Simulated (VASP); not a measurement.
# B2W (I4/mmm) in VASP: single point with PBE

Aim: the single point of B2W with PBE.

Program: VASP 6.6.1. These are calculated values, not measurements. Logs are shortened: lines on timing, memory, paths and dates and some standing lists are left out, and cuts for length are marked.

### Step 1. The cell of the first run

The structure is tetragonal, space group I4/mmm (No. 139). Conventional cell: a = 2.692 Å, b = 2.692 Å, c = 6.605 Å, α = 90.00°, β = 90.00°, γ = 90.00°. W (site symmetry 4/mmm) has 10 B at 2.20 Å and 4 W at 2.69 Å within 2.9 Å. B (site symmetry 4mm) has 9 B at 2.20 to 2.69 Å and 5 W at 2.20 Å within 2.9 Å.

### Step 2. Single point, PBE

INCAR

```
PREC = Accurate ; ENCUT = 500
EDIFF = 1E-6 ; ISMEAR = 1
SIGMA = 0.0439 ; LREAL = F
LASPH = T ; NELM = 120
ALGO = Normal ; ISIF = 2
LWAVE = F ; LCHARG = F
GGA = PE ; NBANDS = 17
GGA_COMPAT = F
```

KPOINTS

```
regular mesh
0
Gamma
  10 10 10
```

POSCAR

```
B2W
1.0
    0.0000000000      2.6921050000      0.0000000000
    2.6921050000      0.0000000000      0.0000000000
    1.3460520000      1.3460520000     -3.3022710000
W B
1 2
Direct
    0.0000000000      0.0000000000      0.0000000000
    0.3330000000      0.3330000000      0.3340000000
    0.6670000000      0.6670000000      0.6660000000
```

Potentials or basis: VASP PAW PBE potentials, release 64 (W_sv, B).

On the command line:

```bash
cat potpaw_PBE.64/W_sv/POTCAR potpaw_PBE.64/B/POTCAR > POTCAR
mpirun -np 1 vasp_std > vasp.out
```

OUTCAR:

```text
PREC = Accurate
   ENCUT = 500
   EDIFF = 1E-6
   ISMEAR = 1
   LREAL = F
   LASPH = T
   NELM = 120
   ISIF = 2
   GGA = PE

 ion  position               nearest neighbor table
   1  0.000  0.000  0.000-   3 2.20   2 2.20   3 2.20   2 2.20   3 2.20   3 2.20   2 2.20   2 2.20
                             3 2.20   2 2.20
   2  0.333  0.333  0.334-   1 2.20   1 2.20   1 2.20   1 2.20   1 2.20
   3  0.667  0.667  0.666-   1 2.20   1 2.20   1 2.20   1 2.20   1 2.20

  LATTYP: Found a body centered tetragonal cell.
 ALAT       =     2.6921050000
 C/A-ratio  =     2.4533002985

  Lattice vectors:

 A1 = (  -1.3460520000,   1.3460530000,   3.3022710000)
 A2 = (   1.3460530000,  -1.3460520000,   3.3022710000)
 A3 = (   1.3460520000,   1.3460520000,  -3.3022710000)

Analysis of symmetry for initial positions (statically):
=====================================================================
 Subroutine PRICEL returns:
 Original cell was already a primitive cell.

 Routine SETGRP: Setting up the symmetry group for a
 body centered tetragonal supercell.

 Subroutine GETGRP returns: Found 16 space group operations
 (whereof 16 operations were pure point group operations)
 out of a pool of 16 trial point group operations.

The static configuration has the point symmetry D_4h.

Analysis of symmetry for dynamics (positions and initial velocities):
=====================================================================
 Subroutine PRICEL returns:
 Original cell was already a primitive cell.

 Routine SETGRP: Setting up the symmetry group for a
 body centered tetragonal supercell.

 Subroutine GETGRP returns: Found 16 space group operations
 (whereof 16 operations were pure point group operations)
 out of a pool of 16 trial point group operations.

The dynamic configuration has the point symmetry D_4h.

 Subroutine INISYM returns: Found 16 space group operations
 (whereof 16 operations are pure point group operations),
 and found     1 'primitive' translations

----------------------------------------------------------------------------------------

                                     Primitive cell

  volume of cell :      23.9330

  direct lattice vectors                    reciprocal lattice vectors
     0.000000000  2.692105000  0.000000000     0.000000000  0.371456537  0.151410897
     2.692105000  0.000000000  0.000000000     0.371456537  0.000000000  0.151410897
     1.346052000  1.346052000 -3.302271000     0.000000000  0.000000000 -0.302821907

  length of vectors
     2.692105000  2.692105000  3.811653936     0.401129927  0.401129927  0.302821907

  position of ions in fractional coordinates (direct lattice)
     0.000000000  0.000000000  0.000000000
     0.333000000  0.333000000  0.334000000
     0.667000000  0.667000000  0.666000000

  ion indices of the primitive-cell ions
   primitive index   ion index
                 1           1
                 2           2
                 3           3

----------------------------------------------------------------------------------------

 KPOINTS: regular mesh

Automatic generation of k-mesh.
 Grid dimensions read from file:
 generate k-points for:   10   10   10

 Generating k-lattice:

  Cartesian coordinates                     Fractional coordinates (reciprocal lattice)
     0.000000000  0.037145654  0.015141090     0.100000000  0.000000000  0.000000000
     0.037145654  0.000000000  0.015141090     0.000000000  0.100000000  0.000000000
     0.000000000  0.000000000 -0.030282191     0.000000000  0.000000000  0.100000000

  Length of vectors
     0.040112993  0.040112993  0.030282191

  Shift w.r.t. Gamma in fractional coordinates (k-lattice)
     0.000000000  0.000000000  0.000000000

 Subroutine IBZKPT returns following result:
 ===========================================

 Found    102 irreducible k-points:

 Following reciprocal coordinates:
            Coordinates               Weight
  0.000000  0.000000  0.000000      1.000000
  0.100000  0.000000  0.000000      8.000000
  0.200000  0.000000  0.000000      8.000000
  0.300000  0.000000  0.000000      8.000000
  0.400000  0.000000  0.000000      8.000000
  0.500000  0.000000  0.000000      4.000000
[... 16 lines left out ...]
  0.300000  0.300000  0.000000      8.000000
  0.400000  0.300000  0.000000     16.000000
 [... further k-points ...]
   k-points           NKPTS =    102   k-points in BZ     NKDIM =    102   number of bands    NBANDS=     17
   number of dos      NEDOS =    301   number of ions     NIONS =      3
   total plane-waves  NPLWV =  11200
   dimension x,y,z NGX =    20 NGY =   20 NGZ =   28
   dimension x,y,z NGXF=    40 NGYF=   40 NGZF=   56
   ions per type =               1   2
   NGX,Y,Z   is equivalent  to a cutoff of  12.35, 12.35, 12.21 a.u.
   NGXF,Y,Z  is equivalent  to a cutoff of  24.70, 24.70, 24.42 a.u.
 SYSTEM =  unknown system
   PREC   = accura    normal or accurate (medium, high low for compatibility)
   ISTART =      0    job   : 0-new  1-cont  2-samecut
   ICHARG =      2    charge: 1-file 2-atom 10-const
   ISPIN  =      1    spin polarized calculation?
   LNONCOLLINEAR =      F non collinear calculations
   LSORBIT =      F    spin-orbit coupling
   LASPH  =      T    aspherical Exc in radial PAW
   ENCUT  =  500.0 eV  36.75 Ry    6.06 a.u.   4.91  4.91  6.95*2*pi/ulx,y,z
   NELM   =    120;   NELMIN=  2; NELMDL= -5     # of ELM steps
   EDIFF  = 0.1E-05   stopping-criterion for ELM
   LREAL  =      F    real-space projection
   EDIFFG = 0.1E-04   stopping-criterion for IOM
   NSW    =      0    number of steps for IOM
   IBRION =     -1    ionic relax: 0-MD 1-quasi-New 2-CG
   NFREE  =      0    steps in history (QN), initial steepest desc. (CG)
   ISIF   =      2    stress and relaxation
   ISYM   =      2    0-nonsym 1-usesym 2-fastsym
   POTIM  = 0.5000    time-step for ionic-motion
   TEBEG  =    0.0;   TEEND  =   0.0 temperature during run
   PSTRESS=    0.0 pullay stress
   NELECT =      20.0000    total number of electrons
   NUPDOWN=      -1.0000    fix difference up-down
   EMIN   =  10.00;   EMAX   =-10.00  energy-range for DOS
   EFERMI =   0.00;   METHOD = LEGACY
   ISMEAR =     1;   SIGMA  =   0.04  broadening in eV -4-tet -1-fermi 0-gaus
   EFERMI_NEDOS =   21; number of points for ismear=-14 and -15
   IALGO  =     38    algorithm
   IMIX   =      4    mixing-type and parameters
     AMIX     =   0.40;   BMIX     =  1.00
     AMIX_MAG =   1.60;   BMIX_MAG =  1.00
  volume/ion in A,a.u.               =       7.98        53.84
  Fermi-wavevector in a.u.,A,eV,Ry     =   1.542006  2.913968 32.351675  2.377781
  Thomas-Fermi vector in A             =   2.647871
   LORBIT       =      0    0 simple, 1 ext, 2 COOP (PROOUT), +10 PAW based schemes
   GGA     = PE    functional components
   LHFCALC =     F    Hartree Fock is set to
   AEXX    =    0.0000 exact exchange contribution
   IVDW    =     0    specifies the selected vdW correction
   LEPSILON=     F    determine dielectric tensor
   LRPA    =     F    only Hartree local field effects (RPA)
 non-spin polarized calculation
 Methfessel and Paxton  Order N= 1 SIGMA  =   0.04
  energy-cutoff  :      500.00
  volume of cell :       23.93
 maximum number of plane-waves:       618
   NGX =  9   NGY =  9   NGZ = 13

 number of electron      19.9999998 magnetization

 Free energy of the ion-electron system (eV)
  ---------------------------------------------------
  ext. energy  EPLUGINS =         0.00000000
  ---------------------------------------------------
  free energy    TOTEN  =       -23.27293820 eV

  energy without entropy =      -23.27309513  energy(sigma->0) =      -23.27299051

 E-fermi :  11.5619     XC(G=0): -14.0987

 val. band max:       11.5469751555   @ k =   0.0000   0.0000   0.2000
 cond. band min:      11.5943976159   @ k =  -0.1000  -0.1000   0.3000
 fundamental gap:      0.0474224604
 Fermi energy:        11.5618880440

 k-point     1 :       0.0000    0.0000    0.0000
  band No.  band energies     occupation
      1     -60.9918      2.00000
      2     -25.5792      2.00000
      3     -24.9621      2.00000
      4     -24.9621      2.00000
      5      -2.6546      2.00000
      6       3.9005      2.00000
[... 9 lines left out ...]
     16      21.6043      0.00000
     17      22.2331      0.00000

 k-point     2 :       0.1000    0.0000    0.0000
  band No.  band energies     occupation
      1     -60.9838      2.00000
      2     -25.5712      2.00000
      3     -25.0888      2.00000
      4     -24.9506      2.00000
      5      -2.3644      2.00000
      6       4.1107      2.00000
[... 9 lines left out ...]
     16      22.0079      0.00000
     17      22.0305      0.00000

 k-point     3 :       0.2000    0.0000    0.0000
  band No.  band energies     occupation
      1     -60.9629      2.00000
      2     -25.5508      2.00000
      3     -25.4097      2.00000
      4     -24.9203      2.00000
      5      -1.5565      2.00000
      6       4.6161      2.00000
[... 9 lines left out ...]
     16      22.2563      0.00000
     17      23.0548      0.00000

 k-point     4 :       0.3000    0.0000    0.0000
  band No.  band energies     occupation
      1     -60.9370      2.00000
      2     -25.7909      2.00000
      3     -25.5219      2.00000
      4     -24.8826      2.00000
      5      -0.3919      2.00000
      6       4.7475      2.00000
[... 9 lines left out ...]
     16      22.6880      0.00000
     17      24.0010      0.00000
[... 343 lines left out ...]
      1     -60.9348      2.00000
      2     -25.4957      2.00000
      3     -25.3852      2.00000
      4     -25.3276      2.00000
      5      -0.8418      2.00000
      6       5.4138      2.00000
[... 9 lines left out ...]
     16      21.7162      0.00000
     17      22.7128      0.00000

 k-point    23 :       0.3000    0.3000    0.0000
  band No.  band energies     occupation
      1     -60.8834      2.00000
      2     -25.6948      2.00000
      3     -25.6563      2.00000
      4     -25.4526      2.00000
      5       1.6819      2.00000
      6       3.7254      2.00000
[... 9 lines left out ...]
     16      23.7814      0.00000
     17      23.8513      0.00000

 k-point    24 :       0.4000    0.3000    0.0000
  band No.  band energies     occupation
      1     -60.8630      2.00000
      2     -25.9564      2.00000
      3     -25.6292      2.00000
      4     -25.4140      2.00000
      5       2.4352      2.00000
      6       3.1219      2.00000
[... 9 lines left out ...]
     16      23.4829      0.00000
     17      24.3572      0.00000

 [... further k-points ...]
[... 5 lines left out ...]
  --------------------------------------------------------------------------------------
  -------------------------------------------------------------------------------------
  Total       13.3124710     13.3124710     11.7848715      0.0000000      0.0000018      0.0000018
  in kB      891.1946236    891.1946236    788.9304799      0.0000000      0.0001195      0.0001195
  external PRESSURE =     857.1065757 kB  Pullay stress =       0.0000000 kB

 VOLUME and BASIS-vectors are now :
 -----------------------------------------------------------------------------
  energy-cutoff  :      500.00
  volume of cell :       23.93
      direct lattice vectors                 reciprocal lattice vectors
     0.000000000  2.692105000  0.000000000     0.000000000  0.371456537  0.151410897
     2.692105000  0.000000000  0.000000000     0.371456537  0.000000000  0.151410897
     1.346052000  1.346052000 -3.302271000     0.000000000  0.000000000 -0.302821907

 POSITION                                       TOTAL-FORCE (eV/Angst)
 -----------------------------------------------------------------------------------
      0.00000      0.00000      0.00000         0.000000      0.000000      0.000000
      1.34605      1.34605     -1.10296        -0.000000     -0.000000     -1.203861
      2.69210      2.69210     -2.19931         0.000000      0.000000      1.203861
 -----------------------------------------------------------------------------------
    total drift:                                0.000000      0.000000     -0.000000

  FREE ENERGIE OF THE ION-ELECTRON SYSTEM (eV)
  ---------------------------------------------------
  free  energy   TOTEN  =       -23.2729381967 eV

  energy  without entropy=      -23.2730951306  energy(sigma->0) =      -23.27299051
```

Wall time 26 s (1 thread of Intel Xeon 8481C, shared host); peak memory 0.16 GiB.

What came out:

- Free energy: -23.2729 eV
- Pressure: 85.7 GPa
- Largest force: 1.204 eV/Å
- Band gap on the k mesh: zero (bands 10 and 11 overlap by 1.65 eV)

Forces on the atoms (eV/Å):
```
W    0.000  0.000  0.000
B    0.000  0.000 -1.204
B    0.000  0.000  1.204
```

Stress tensor (GPa, compression positive):
```
89.12  0.00  0.00
 0.00 89.12  0.00
 0.00  0.00 78.89
```

Caveat: the stress differs along the axes, from 79 to 89 GPa; spin-orbit coupling is left out, which moves the levels of the heavy elements; forces of over 1 eV/Å act on the atoms, so gaps and moduli don't describe the material at rest.

The gap in the log of VASP goes by the Fermi energy; the results here count the filled bands.